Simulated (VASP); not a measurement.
# TiBr2 (fluorite type) (Fm-3m) in VASP: a series of runs, part 2 of 2

VASP 6.6.1. The steps go on from the part before.

## 3. Relaxation of cell and atoms, PBE

This run uses another cell than the first one, of 16.82 Å³/atom.

Input file INCAR:

```
  ALGO = Normal
  EDIFF = 1E-6
  EDIFFG = -0.005
  ENCUT = 600
  GGA = PE
  IBRION = 2
  ISIF = 3
  ISMEAR = -1
  LASPH = T
  LCHARG = F
  LREAL = F
  LWAVE = F
  NELM = 100
  NSW = 100
  PREC = Accurate
  SIGMA = 0.05
```

Input file KPOINTS:

```
k-points
0
Gamma
  12 12 12
```

Input file POSCAR:

```
TiBr2
1.0
    0.0000000000      2.9327847243      2.9327847243
    2.9327847243      0.0000000000      2.9327847243
    2.9327847243      2.9327847243      0.0000000000
Ti Br
1 2
Direct
    0.0000000000      0.0000000000      0.0000000000
    0.2500000000      0.2500000000      0.2500000000
    0.7500000000      0.7500000000      0.7500000000
```

Potentials or basis: VASP PAW PBE potentials, release 64 (Ti_sv, Br).

On the command line:

```
$ cat potpaw_PBE.64/Ti_sv/POTCAR potpaw_PBE.64/Br/POTCAR > POTCAR
$ mpirun -np 1 vasp_std > vasp.out
```

OUTCAR:

```text
EDIFF = 1E-6
   EDIFFG = -0.005
   ENCUT = 600
   GGA = PE
   IBRION = 2
   ISIF = 3
   ISMEAR = -1
   LASPH = T
   LREAL = F
   NELM = 100
   NSW = 100
   PREC = Accurate

 ion  position               nearest neighbor table
   1  0.000  0.000  0.000-   3 2.54   3 2.54   3 2.54   2 2.54   3 2.54   2 2.54   2 2.54   2 2.54

   2  0.250  0.250  0.250-   1 2.54   1 2.54   1 2.54   1 2.54
   3  0.750  0.750  0.750-   1 2.54   1 2.54   1 2.54   1 2.54

  LATTYP: Found a face centered cubic cell.
 ALAT       =     5.8655694486

  Lattice vectors:

 A1 = (   0.0000000000,   2.9327847243,   2.9327847243)
 A2 = (   2.9327847243,   0.0000000000,   2.9327847243)
 A3 = (   2.9327847243,   2.9327847243,   0.0000000000)

Analysis of symmetry for initial positions (statically):
=====================================================================
 Subroutine PRICEL returns:
 Original cell was already a primitive cell.

 Routine SETGRP: Setting up the symmetry group for a
 face centered cubic supercell.

 Subroutine GETGRP returns: Found 48 space group operations
 (whereof 48 operations were pure point group operations)
 out of a pool of 48 trial point group operations.

The static configuration has the point symmetry O_h .

Analysis of symmetry for dynamics (positions and initial velocities):
=====================================================================
 Subroutine PRICEL returns:
 Original cell was already a primitive cell.

 Routine SETGRP: Setting up the symmetry group for a
 face centered cubic supercell.

 Subroutine GETGRP returns: Found 48 space group operations
 (whereof 48 operations were pure point group operations)
 out of a pool of 48 trial point group operations.

The dynamic configuration has the point symmetry O_h .

 Subroutine INISYM returns: Found 48 space group operations
 (whereof 48 operations are pure point group operations),
 and found     1 'primitive' translations

----------------------------------------------------------------------------------------

                                     Primitive cell

  volume of cell :      50.4511

  direct lattice vectors                    reciprocal lattice vectors
     0.000000000  2.932784724  2.932784724    -0.170486431  0.170486431  0.170486431
     2.932784724  0.000000000  2.932784724     0.170486431 -0.170486431  0.170486431
     2.932784724  2.932784724  0.000000000     0.170486431  0.170486431 -0.170486431

  length of vectors
     4.147583933  4.147583933  4.147583933     0.295291160  0.295291160  0.295291160

  position of ions in fractional coordinates (direct lattice)
     0.000000000  0.000000000  0.000000000
     0.250000000  0.250000000  0.250000000
     0.750000000  0.750000000  0.750000000

  ion indices of the primitive-cell ions
   primitive index   ion index
                 1           1
                 2           2
                 3           3

----------------------------------------------------------------------------------------

 KPOINTS: k-points

Automatic generation of k-mesh.
 Grid dimensions read from file:
 generate k-points for:   12   12   12

 Generating k-lattice:

  Cartesian coordinates                     Fractional coordinates (reciprocal lattice)
    -0.014207203  0.014207203  0.014207203     0.083333333  0.000000000  0.000000000
     0.014207203 -0.014207203  0.014207203     0.000000000  0.083333333  0.000000000
     0.014207203  0.014207203 -0.014207203     0.000000000  0.000000000  0.083333333

  Length of vectors
     0.024607597  0.024607597  0.024607597

  Shift w.r.t. Gamma in fractional coordinates (k-lattice)
     0.000000000  0.000000000  0.000000000

 Subroutine IBZKPT returns following result:
 ===========================================

 Found     72 irreducible k-points:

 Following reciprocal coordinates:
            Coordinates               Weight
  0.000000  0.000000  0.000000      1.000000
  0.083333  0.000000  0.000000      8.000000
  0.166667  0.000000  0.000000      8.000000
  0.250000  0.000000  0.000000      8.000000
  0.333333  0.000000  0.000000      8.000000
  0.416667  0.000000  0.000000      8.000000
[... 16 lines left out ...]
  0.500000  0.166667  0.000000     24.000000
 -0.416667  0.166667  0.000000     24.000000
 [... further k-points ...]
   k-points           NKPTS =     72   k-points in BZ     NKDIM =     72   number of bands    NBANDS=     17
   number of dos      NEDOS =    301   number of ions     NIONS =      3
   total plane-waves  NPLWV =  46656
   dimension x,y,z NGX =    36 NGY =   36 NGZ =   36
   dimension x,y,z NGXF=    72 NGYF=   72 NGZF=   72
   ions per type =               1   2
   NGX,Y,Z   is equivalent  to a cutoff of  14.43, 14.43, 14.43 a.u.
   NGXF,Y,Z  is equivalent  to a cutoff of  28.86, 28.86, 28.86 a.u.
 SYSTEM =  unknown system
   PREC   = accura    normal or accurate (medium, high low for compatibility)
   ISTART =      0    job   : 0-new  1-cont  2-samecut
   ICHARG =      2    charge: 1-file 2-atom 10-const
   ISPIN  =      1    spin polarized calculation?
   LNONCOLLINEAR =      F non collinear calculations
   LSORBIT =      F    spin-orbit coupling
   LASPH  =      T    aspherical Exc in radial PAW
   ENCUT  =  600.0 eV  44.10 Ry    6.64 a.u.   8.28  8.28  8.28*2*pi/ulx,y,z
   NELM   =    100;   NELMIN=  2; NELMDL= -5     # of ELM steps
   EDIFF  = 0.1E-05   stopping-criterion for ELM
   LREAL  =      F    real-space projection
   EDIFFG = -.5E-02   stopping-criterion for IOM
   NSW    =    100    number of steps for IOM
   IBRION =      2    ionic relax: 0-MD 1-quasi-New 2-CG
   NFREE  =      1    steps in history (QN), initial steepest desc. (CG)
   ISIF   =      3    stress and relaxation
   ISYM   =      2    0-nonsym 1-usesym 2-fastsym
   POTIM  = 0.5000    time-step for ionic-motion
   TEBEG  =    0.0;   TEEND  =   0.0 temperature during run
   PSTRESS=    0.0 pullay stress
   NELECT =      26.0000    total number of electrons
   NUPDOWN=      -1.0000    fix difference up-down
   EMIN   =  10.00;   EMAX   =-10.00  energy-range for DOS
   EFERMI =   0.00;   METHOD = LEGACY
   ISMEAR =    -1;   SIGMA  =   0.05  broadening in eV -4-tet -1-fermi 0-gaus
   EFERMI_NEDOS =   21; number of points for ismear=-14 and -15
   IALGO  =     38    algorithm
   IMIX   =      4    mixing-type and parameters
     AMIX     =   0.40;   BMIX     =  1.00
     AMIX_MAG =   1.60;   BMIX_MAG =  1.00
  volume/ion in A,a.u.               =      16.82       113.49
  Fermi-wavevector in a.u.,A,eV,Ry     =   1.312530  2.480321 23.439217  1.722734
  Thomas-Fermi vector in A             =   2.442915
   LORBIT       =      0    0 simple, 1 ext, 2 COOP (PROOUT), +10 PAW based schemes
   GGA     = PE    functional components
   LHFCALC =     F    Hartree Fock is set to
   AEXX    =    0.0000 exact exchange contribution
   IVDW    =     0    specifies the selected vdW correction
   LEPSILON=     F    determine dielectric tensor
   LRPA    =     F    only Hartree local field effects (RPA)
 conjugate gradient relaxation of ions
 non-spin polarized calculation
  energy-cutoff  :      600.00
  volume of cell :       50.45
 maximum number of plane-waves:      1701
 NGX is ok and might be reduce to    36
   NGX = 17   NGY = 17   NGZ = 17

--------------------------------------- Ionic step        1  -------------------------------------------

 number of electron      26.0000003 magnetization

 Free energy of the ion-electron system (eV)
  ---------------------------------------------------
  ext. energy  EPLUGINS =         0.00000000
  ---------------------------------------------------
  free energy    TOTEN  =       -10.91680985 eV

  energy without entropy =      -10.86990736  energy(sigma->0) =      -10.89335860

 E-fermi :   9.3522     XC(G=0): -11.2667

 val. band max:        9.3519271465   @ k =  -0.4167   0.0833   0.0000
 cond. band min:       9.3561395600   @ k =  -0.4167   0.2500   0.0833
 fundamental gap:      0.0042124135
 Fermi energy:         9.3522363718

 k-point     1 :       0.0000    0.0000    0.0000
  band No.  band energies     occupation
      1     -47.9139      2.00000
      2     -24.2776      2.00000
      3     -24.2776      2.00000
      4     -24.2776      2.00000
      5     -10.2641      2.00000
      6      -6.2495      2.00000
[... 9 lines left out ...]
     16      12.4608      0.00000
     17      12.6768      0.00000
[... 605 lines left out ...]
  energy  without entropy=      -12.6296176345  energy(sigma->0) =      -12.67354573

--------------------------------------- Ionic step        5  -------------------------------------------

 number of electron      25.9999991 magnetization

 Free energy of the ion-electron system (eV)
  ---------------------------------------------------
  ext. energy  EPLUGINS =         0.00000000
  ---------------------------------------------------
  free energy    TOTEN  =       -12.71754537 eV

  energy without entropy =      -12.63000903  energy(sigma->0) =      -12.67377720

 E-fermi :   5.6159     XC(G=0):  -9.5610

 val. band max:        5.6153764344   @ k =   0.4167   0.1667   0.0000
 cond. band min:       5.6192499852   @ k =  -0.4167   0.0833   0.0000
 fundamental gap:      0.0038735509
 Fermi energy:         5.6158956257

 k-point     1 :       0.0000    0.0000    0.0000
  band No.  band energies     occupation
      1     -52.2586      2.00000
      2     -28.5397      2.00000
      3     -28.5397      2.00000
      4     -28.5397      2.00000
      5     -11.9670      2.00000
      6     -10.0656      2.00000
[... 9 lines left out ...]
     16       7.2995      0.00000
     17       7.2995      0.00000
[... 490 lines left out ...]
  FREE ENERGIE OF THE ION-ELECTRON SYSTEM (eV)
  ---------------------------------------------------
  free  energy   TOTEN  =       -12.7175453718 eV

  energy  without entropy=      -12.6300090343  energy(sigma->0) =      -12.67377720

 reached required accuracy - stopping structural energy minimisation
```

OSZICAR:

```text
N       E                     dE             d eps       ncg     rms          rms(c)
DAV:   1     0.276803898129E+03    0.27680E+03   -0.14368E+04  2448   0.178E+03
DAV:   2     0.195634276496E+02   -0.25724E+03   -0.25357E+03  2534   0.434E+02
DAV:   3    -0.105326436915E+02   -0.30096E+02   -0.29329E+02  3618   0.125E+02
[... 60 lines left out ...]
DAV:   4    -0.127175238056E+02    0.25623E-04   -0.29038E-04  3124   0.129E-01    0.222E-02
DAV:   5    -0.127175331122E+02   -0.93065E-05   -0.30939E-05  3599   0.275E-02    0.162E-02
DAV:   6    -0.127175405294E+02   -0.74173E-05   -0.70588E-06  2791   0.144E-02    0.114E-02
DAV:   7    -0.127175453692E+02   -0.48398E-05   -0.81123E-06  3481   0.181E-02    0.130E-03
DAV:   8    -0.127175453718E+02   -0.25825E-08   -0.60867E-07  1494   0.438E-03
   5 F= -.12717545E+02 E0= -.12673777E+02  d E =-.715402E-04
```

Wall time 4.4 min (1 thread of AMD EPYC 9R45 (Zen 5), shared host); peak memory 0.23 GiB.

What came out:

```yaml
Free_energy: -12.7175 eV
Relaxed_volume: 23.74 Å³/atom
Relaxed_cell: a = 4.653 Å, b = 4.653 Å, c = 4.653 Å, α = 60.00°, β = 60.00°, γ = 60.00°
Space_group_after_relaxing_to_0.1_Å: Fm-3m (No. 225)
Energy_gained_by_relaxing: 600.2 meV/atom
Ionic_steps: 5
Pressure_after_relaxing: 0.0 GPa
Band_gap_on_the_k_mesh: zero (bands 13 and 14 overlap by 0.36 eV)
```

The path:
```tsv
step	energy change (eV)	largest force (eV/Å)	pressure (GPa)	volume (Å³)
1	0.0000	0.0000	38.58	50.45
2	-1.4630	0.0000	-6.03	86.17
3	-1.8000	0.0000	0.41	70.63
4	-1.8007	0.0000	-0.12	71.39
5	-1.8007	0.0000	0.00	71.21
```

Final structure:
```
CELL_PARAMETERS angstrom
0.00000 3.28984 3.28984
3.28984 0.00000 3.28984
3.28984 3.28984 0.00000
ATOMIC_POSITIONS crystal
Ti 0.00000 0.00000 0.00000
Br 0.25000 0.25000 0.25000
Br 0.75000 0.75000 0.75000
```

Levels at points of the mesh, in eV from the Fermi level:
```tsv
k point	band 11	band 12	band 13	band 14	band 15	band 16
(0.00, 0.00, 0.00)	-3.23	-3.23	-0.30	-0.30	1.67	1.68
(0.50, 0.00, 0.00)	-4.80	-4.80	-0.05	-0.05	0.50	1.52
(0.50, 0.50, 0.00)	-3.28	-2.23	-0.47	0.19	0.49	1.11
```

Caveat: the volume moved by over 15 % at a fixed basis, so the end points are rough; semilocal functionals often make such compounds metallic where correlation or magnetic order opens a gap, which also shifts bond lengths.
